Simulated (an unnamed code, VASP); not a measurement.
# InP: VASP beside the unnamed code, part 2 of 2

Wanted: the spread between two codes on one cell, functional and k mesh. The cell is taken from a series of runs on this material, whose earlier steps may have relaxed, scaled, displaced or heated it; both programs get it as it stands.

VASP 6.6.1 and the unnamed code.

So far: Starting point; VASP: relaxation of cell and atoms, PBEsol, pair 1; the unnamed code: relaxation of cell and atoms, PBEsol, pair 1; Side by side.

## Step 5: VASP: relaxation of cell and atoms, PBEsol, pair 2

Level of this step: PBEsol; plane waves and PAW (In_d, P) (VASP).

The relaxed volume is the usual yardstick between codes: in a stiff, nearly cubic crystal its relative difference is about their pressure difference at one cell divided by the bulk modulus. This pair takes another cell of the material, with 8 atoms against 4 for the pair before.

INCAR

```
SYSTEM = InP
PREC = Accurate
ENCUT = 500
EDIFF = 1E-07
NELM = 120
ISMEAR = -1
SIGMA = 0.02
LREAL = .FALSE.
ALGO = Normal
GGA = PS
NBANDS = 44
LORBIT = 11
LWAVE = .FALSE.
LCHARG = .FALSE.
ISIF = 3
IBRION = 2
NSW = 80
EDIFFG = -0.005
LASPH = .TRUE.
GGA_COMPAT = .FALSE.
NELMIN = 4
EFERMI = MIDGAP
KPAR = 4
```

POSCAR

```
InP
1.0
    4.1500000000      0.0000000000      0.0000000000
   -2.0750000000      3.5940054300      0.0000000000
    0.0000000000      0.0000000000     13.5538432400
In P
4 4
Direct
    0.6666666567      0.3333333233      0.0000000000
    0.9999999900      0.9999999900      0.2500000000
    0.3333333233      0.6666666567      0.5000000000
    0.9999999900      0.9999999900      0.7500000000
    0.6666666567      0.3333333233      0.1875000000
    0.9999999900      0.9999999900      0.4375000000
    0.3333333233      0.6666666567      0.6875000000
    0.9999999900      0.9999999900      0.9375000000
```

KPOINTS

```
Automatic mesh
0
Gamma
9 9 3
0 0 0
```

Potentials, in the order of the species: In_d and P (PBE family, release 64).

The run is started by

```
$ mpirun -np 4 vasp_std
```

Numbers of over 12 decimals in the logs are rounded to 6 here.

Output:

```text
[banner, memory and clock lines left out]
running    4 mpi-ranks, on    1 nodes
[...]
[... a notice as in an earlier step ...]

 LDA part: xc-table for (Slater+PW92), standard interpolation
 POSCAR, INCAR and KPOINTS ok, starting setup
[...]
entering main loop
       N       E                     dE             d eps       ncg     rms          rms(c)
DAV:   1     0.693927931223E+03    0.69393E+03   -0.31914E+04  2112   0.185E+03
DAV:   2     0.580090204841E+02   -0.63592E+03   -0.62254E+03  2120   0.470E+02
DAV:   3    -0.325654395999E+02   -0.90574E+02   -0.88528E+02  2428   0.193E+02
DAV:   4    -0.380024129705E+02   -0.54370E+01   -0.54071E+01  2668   0.463E+01
[...]
DAV:  13    -0.366076267450E+02   -0.24223E-05   -0.36067E-06  2784   0.117E-02    0.160E-02
DAV:  14    -0.366076273450E+02   -0.60006E-06   -0.14929E-06  1944   0.731E-03    0.221E-03
DAV:  15    -0.366076274255E+02   -0.80505E-07   -0.24066E-07  2016   0.329E-03
   1 F= -.36607627E+02 E0= -.36607627E+02  d E =-.366076E+02
[... from here on, the cycles between the ionic steps are left out ...]
   2 F= -.36608664E+02 E0= -.36608664E+02  d E =-.103677E-02
   3 F= -.36608831E+02 E0= -.36608831E+02  d E =-.120349E-02
   4 F= -.36608961E+02 E0= -.36608961E+02  d E =-.129602E-03
   5 F= -.36608984E+02 E0= -.36608984E+02  d E =-.153533E-03
   6 F= -.36608985E+02 E0= -.36608984E+02  d E =-.153583E-03
   7 F= -.36608994E+02 E0= -.36608994E+02  d E =-.912362E-05
 trial-energy change:   -0.000009  1 .order   -0.000009   -0.000013   -0.000006
 step:   1.8723(harm=  1.8723)  dis= 0.00079  next Energy=   -36.608996 (dE=-0.113E-04)
 reached required accuracy - stopping structural energy minimisation
```

Hardware: 4 MPI ranks of AMD EPYC 7R43 (Zen 3), shared host.

Parts of OUTCAR (step 5):

```text
  Total       -0.0063596     -0.0063596      0.0121522      0.0000000      0.0000000      0.0000000
  in kB       -0.0501958     -0.0501958      0.0959157      0.0000000      0.0000000      0.0000000
  external PRESSURE =      -0.0014919 kB  Pullay stress =       0.0000000 kB

 POSITION                                       TOTAL-FORCE (eV/Angst)
 -----------------------------------------------------------------------------------
      2.07623      1.19871     13.59298         0.000000     -0.000000      0.003528
      2.07623      3.59614      3.39986        -0.000000      0.000000     -0.000894
     -0.00000      2.39743      6.79621         0.000000      0.000000      0.003528
      2.07623      3.59614     10.19664         0.000000     -0.000000     -0.000894
      2.07623      1.19871      2.55208         0.000000      0.000000     -0.002475
      2.07623      3.59614      5.94300        -0.000000      0.000000     -0.000159
     -0.00000      2.39743      9.34886        -0.000000     -0.000000     -0.002475
      2.07623      3.59614     12.73978         0.000000      0.000000     -0.000159
 -----------------------------------------------------------------------------------
    total drift:                                0.000048      0.000084      0.000107

  FREE ENERGIE OF THE ION-ELECTRON SYSTEM (eV)
  ---------------------------------------------------
  free  energy   TOTEN  =       -36.6089936237 eV

  energy  without entropy=      -36.6089936215  energy(sigma->0) =      -36.60899362

[... 1 part as in an earlier step ...]

[... 3 further parts left out ...]
[key lines of the parts left out:]
E-fermi :   5.3327
```

## Step 6: unnamed code: relaxation of cell and atoms, PBEsol, pair 2

The same cell, functional, mesh and smearing now go to the unnamed code.

The cell is taken from a series of runs on this material, whose earlier steps may have relaxed, scaled, displaced or heated it; both programs get it as it stands.

input.yaml

```yaml
crystal:
  lattice:
    - [4.15, 0.0, 0.0]
    - [-2.075, 3.59400543, 0.0]
    - [0.0, 0.0, 13.55384324]
  atoms:
    - { symbol: In, position: [0.66666667, 0.33333333, 0.0] }
    - { symbol: In, position: [0.0, 0.0, 0.25] }
    - { symbol: In, position: [0.33333333, 0.66666667, 0.5] }
    - { symbol: In, position: [0.0, 0.0, 0.75] }
    - { symbol: P, position: [0.66666667, 0.33333333, 0.1875] }
    - { symbol: P, position: [0.0, 0.0, 0.4375] }
    - { symbol: P, position: [0.33333333, 0.66666667, 0.6875] }
    - { symbol: P, position: [0.0, 0.0, 0.9375] }
kpoints:
  mp_grid: { grid: [9, 9, 3] }
scf:
  occupations: { method: fermi_dirac, width: 0.02 }
hamiltonian:
  xc: pbesol
  pseudopotentials: { kind: paw, paw: { folder: soft_1 }, xc_functional: pbe }
basis:
  ecutwfc: 600
output:
  forces: true
  stress: true
relax:
  f_tol: 0.005
  max_steps: 70
  cell: { stress_tol: 0.02, p_target: 0 }
```

The run is started by

```
$ dft run input.yaml --threads 4 --pin off --max-ram 10240MiB --backend cpu --events-out ev --progress --plain --runs-dir out
```

Output:

```text
[...]
Crystal: 8 atoms, lattice volume = 202.157 Å³
Basis set: ecut = 600 eV, 6757 PW (Γ), exchange–correlation on 72×72×240 points (8 copies of the dense FFT grid, shifted against one another)
Bands: 44, of which v1, the nominal top of the filled ones, is band 36 counted from 1 (35 counted from 0)
Symmetry: 12 space group operations
[...]
- [0, 0, 13.597362]
  atoms:
    - { symbol: In, position: [0.666667, 0.333333, -7.69794838441307e-6] }
    - { symbol: In, position: [0, 0, 0.250120] }
    - { symbol: In, position: [0.333333, 0.666667, 0.499992] }
    - { symbol: In, position: [0, 0, 0.750120] }
    - { symbol: P, position: [0.666667, 0.333333, 0.187716] }
    - { symbol: P, position: [0, 0, 0.437172] }
    - { symbol: P, position: [0.333333, 0.666667, 0.687716] }
    - { symbol: P, position: [0, 0, 0.937172] }
[key lines of the parts left out:]
SCF converged after 6 iterations
Free energy (F): -25063.698257 eV
Fermi energy:    7.146549 eV
P = ⅓ Tr σ = -0.0015 GPa (-0.015 kbar)
```

Together with a second run for the bands and any earlier pass of the relaxation (not shown), it took 40 s on 4 threads of Arm Neoverse V2, shared host.

## Step 7: Side by side

Compared:

| quantity | unnamed code | VASP | difference |
| --- | --- | --- | --- |
| volume (Å³) | 203.08 | 202.99 | +0.04 % |
| edge a after relaxation, in the typed setting (Å) | 4.153 | 4.152 | +0.01 % |
| edge c after relaxation, in the typed setting (Å) | 13.597 | 13.594 | +0.03 % |

## Step 8: VASP: relaxation of cell and atoms, PBEsol, pair 3

The relaxed volume is the usual yardstick between codes: in a stiff, nearly cubic crystal its relative difference is about their pressure difference at one cell divided by the bulk modulus. This pair takes another cell of the material, with 12 atoms against 8 for the pair before.

Changes to INCAR since step 5:

```diff
@@ -10,3 +10,3 @@
 GGA = PS
-NBANDS = 44
+NBANDS = 66
 LORBIT = 11
```

POSCAR

```
InP
1.0
    4.1500000000      0.0000000000      0.0000000000
   -2.0750000000      3.5940054300      0.0000000000
    0.0000000000      0.0000000000     20.3307648700
In P
6 6
Direct
    0.0000000000      0.0000000000      0.0000000000
    0.3333333333      0.6666666667      0.1666666700
    0.6666666667      0.3333333333      0.3333333300
    0.0000000000      0.0000000000      0.5000000000
    0.6666666667      0.3333333333      0.6666666700
    0.3333333333      0.6666666667      0.8333333300
    0.0000000000      0.0000000000      0.1250000000
    0.3333333333      0.6666666667      0.2916666700
    0.6666666667      0.3333333333      0.4583333300
    0.0000000000      0.0000000000      0.6250000000
    0.6666666667      0.3333333333      0.7916666700
    0.3333333333      0.6666666667      0.9583333300
```

KPOINTS

```
Automatic mesh
0
Gamma
9 9 2
0 0 0
```

The run is started by

```
$ mpirun -np 4 vasp_std
```

Output:

```text
[banner, memory and clock lines left out]
running    4 mpi-ranks, on    1 nodes
[...]
[... a notice as in an earlier step ...]

 LDA part: xc-table for (Slater+PW92), standard interpolation
 POSCAR, INCAR and KPOINTS ok, starting setup
[...]
entering main loop
       N       E                     dE             d eps       ncg     rms          rms(c)
DAV:   1     0.112816646212E+04    0.11282E+04   -0.46365E+04  3176   0.184E+03
DAV:   2     0.125949755604E+03   -0.10022E+04   -0.97744E+03  3168   0.496E+02
DAV:   3    -0.440880953098E+02   -0.17004E+03   -0.16331E+03  3592   0.213E+02
DAV:   4    -0.567975283174E+02   -0.12709E+02   -0.12579E+02  3888   0.562E+01
[...]
DAV:  14    -0.549208986481E+02    0.28078E-06   -0.26997E-06  4392   0.111E-02    0.936E-03
DAV:  15    -0.549208984114E+02    0.23668E-06   -0.65609E-07  3544   0.328E-03    0.548E-03
DAV:  16    -0.549208984176E+02   -0.61227E-08   -0.81757E-08  2432   0.162E-03
   1 F= -.54920898E+02 E0= -.54920898E+02  d E =-.549209E+02
[... from here on, the cycles between the ionic steps are left out ...]
   2 F= -.54922141E+02 E0= -.54922141E+02  d E =-.124266E-02
   3 F= -.54922419E+02 E0= -.54922419E+02  d E =-.152085E-02
   4 F= -.54922419E+02 E0= -.54922419E+02  d E =-.152077E-02
   5 F= -.54922548E+02 E0= -.54922548E+02  d E =-.129066E-03
   6 F= -.54922595E+02 E0= -.54922595E+02  d E =-.176195E-03
   7 F= -.54922630E+02 E0= -.54922630E+02  d E =-.348447E-04
   8 F= -.54922634E+02 E0= -.54922634E+02  d E =-.386968E-04
[...]
reached required accuracy - stopping structural energy minimisation
```

Hardware: 4 MPI ranks of AMD EPYC 7R43 (Zen 3), shared host.

Parts of OUTCAR (step 8):

```text
  Total       -0.0319006     -0.0319006     -0.0207203      0.0000000      0.0000000     -0.0000000
  in kB       -0.1678023     -0.1678023     -0.1089921      0.0000000      0.0000000     -0.0000000
  external PRESSURE =      -0.1481989 kB  Pullay stress =       0.0000000 kB

 POSITION                                       TOTAL-FORCE (eV/Angst)
 -----------------------------------------------------------------------------------
      0.00000      0.00000     20.38355         0.000000     -0.000000      0.000423
     -0.00000      2.39820      3.40010        -0.000000     -0.000000     -0.000341
      2.07690      1.19910      6.79379         0.000000      0.000000     -0.003608
     -0.00000      0.00000     10.19158        -0.000000     -0.000000      0.000423
      2.07690      1.19910     13.59207         0.000000     -0.000000     -0.000341
     -0.00000      2.39820     16.98576        -0.000000     -0.000000     -0.003608
      0.00000      0.00000      2.55216        -0.000000     -0.000000     -0.000206
     -0.00000      2.39820      5.94432         0.000000     -0.000000      0.002248
      2.07690      1.19910      9.33793         0.000000     -0.000000      0.001483
      0.00000      0.00000     12.74412         0.000000      0.000000     -0.000206
      2.07690      1.19910     16.13629        -0.000000     -0.000000      0.002248
     -0.00000      2.39820     19.52990         0.000000      0.000000      0.001483
 -----------------------------------------------------------------------------------
    total drift:                               -0.000001     -0.000002     -0.000032

  FREE ENERGIE OF THE ION-ELECTRON SYSTEM (eV)
  ---------------------------------------------------
  free  energy   TOTEN  =       -54.9226340761 eV

  energy  without entropy=      -54.9226340714  energy(sigma->0) =      -54.92263407

[... 1 part as in an earlier step ...]

[... 3 further parts left out ...]
[key lines of the parts left out:]
E-fermi :   5.3157
```

## Step 9: unnamed code: relaxation of cell and atoms, PBEsol, pair 3

The same cell, functional, mesh and smearing now go to the unnamed code.

The cell is taken from a series of runs on this material, whose earlier steps may have relaxed, scaled, displaced or heated it; both programs get it as it stands.

input.yaml, the sections that differ from step 6:

```yaml
crystal:
  lattice:
    - [4.15, 0.0, 0.0]
    - [-2.075, 3.59400543, 0.0]
    - [0.0, 0.0, 20.33076487]
  atoms:
    - { symbol: In, position: [0.0, 0.0, 0.0] }
    - { symbol: In, position: [0.33333333, 0.66666667, 0.16666667] }
    - { symbol: In, position: [0.66666667, 0.33333333, 0.33333333] }
    - { symbol: In, position: [0.0, 0.0, 0.5] }
    - { symbol: In, position: [0.66666667, 0.33333333, 0.66666667] }
    - { symbol: In, position: [0.33333333, 0.66666667, 0.83333333] }
    - { symbol: P, position: [0.0, 0.0, 0.125] }
    - { symbol: P, position: [0.33333333, 0.66666667, 0.29166667] }
    - { symbol: P, position: [0.66666667, 0.33333333, 0.45833333] }
    - { symbol: P, position: [0.0, 0.0, 0.625] }
    - { symbol: P, position: [0.66666667, 0.33333333, 0.79166667] }
    - { symbol: P, position: [0.33333333, 0.66666667, 0.95833333] }
kpoints:
  mp_grid: { grid: [9, 9, 2] }
# scf, hamiltonian, basis, output, relax: as in step 6
```

The run is started by

```
$ dft run input.yaml --threads 4 --pin off --max-ram 10240MiB --backend cpu --events-out ev --progress --plain --runs-dir out
```

Output:

```text
[...]
Crystal: 12 atoms, lattice volume = 303.236 Å³
Basis set: ecut = 600 eV, 10131 PW (Γ), exchange–correlation on 72×72×360 points (8 copies of the dense FFT grid, shifted against one another)
Bands: 66, of which v1, the nominal top of the filled ones, is band 54 counted from 1 (53 counted from 0)
Symmetry: 12 space group operations
[...]
k-points: 24 of 162
[...]
- { symbol: In, position: [0.666667, 0.333333, 0.666803] }
    - { symbol: In, position: [0.333333, 0.666667, 0.833284] }
    - { symbol: P, position: [0, 0, 0.125204] }
    - { symbol: P, position: [0.333333, 0.666667, 0.291622] }
    - { symbol: P, position: [0.666667, 0.333333, 0.458104] }
    - { symbol: P, position: [0, 0, 0.625204] }
    - { symbol: P, position: [0.666667, 0.333333, 0.791622] }
    - { symbol: P, position: [0.333333, 0.666667, 0.958104] }
[key lines of the parts left out:]
SCF converged after 6 iterations
Free energy (F): -37595.556412 eV
Fermi energy:    7.130873 eV
P = ⅓ Tr σ = -0.0031 GPa (-0.031 kbar)
```

Together with a second run for the bands and any earlier pass of the relaxation (not shown), it took 2 min on 4 threads of Arm Neoverse V1, shared host.

## Step 10: Differences

The two programs side by side:

| quantity | unnamed code | VASP | difference |
| --- | --- | --- | --- |
| volume (Å³) | 304.66 | 304.59 | +0.02 % |
| edge a after relaxation, in the typed setting (Å) | 4.154 | 4.154 | +0.01 % |
| edge c after relaxation, in the typed setting (Å) | 20.385 | 20.384 | +0.00 % |

## Step 11: Outcome

| Property | Result |
| --- | --- |
| difference in volume (relaxation of cell and atoms, PBEsol, pair 1) | 0.059 % |
| difference in volume (relaxation of cell and atoms, PBEsol, pair 2) | 0.042 % |
| difference in volume (relaxation of cell and atoms, PBEsol, pair 3) | 0.025 % |

**Reading.** The difference in volume is 0.059 % (relaxation of cell and atoms, PBEsol, pair 1), within the 1.2 % picked in this series as the mark of a large difference, as far as the stopping tolerances let one tell. VASP runs on this material, other cells and data sets included, that failed, so that no pair exists: relaxation of cell and atoms, PBEsol (timeout). 1 further pair of this series is not shown here. How closely two codes agree says nothing of how well the functional describes the real material.

[Lines on the potential files, build, host, timing and source positions are cut from VASP's logs without a mark.]

[Logs are printed without paths, hosts, clocks, repeated set-up lines and the standing remarks that a program may print on its own settings, such as how far it seeks lower states.]

[Hosts, paths, dates, database ids (printed as entryN), source tags and the programs' standing remarks are cut or masked in the printed files.]

[VASP runs that did not converge can be left out without a line of their own.]
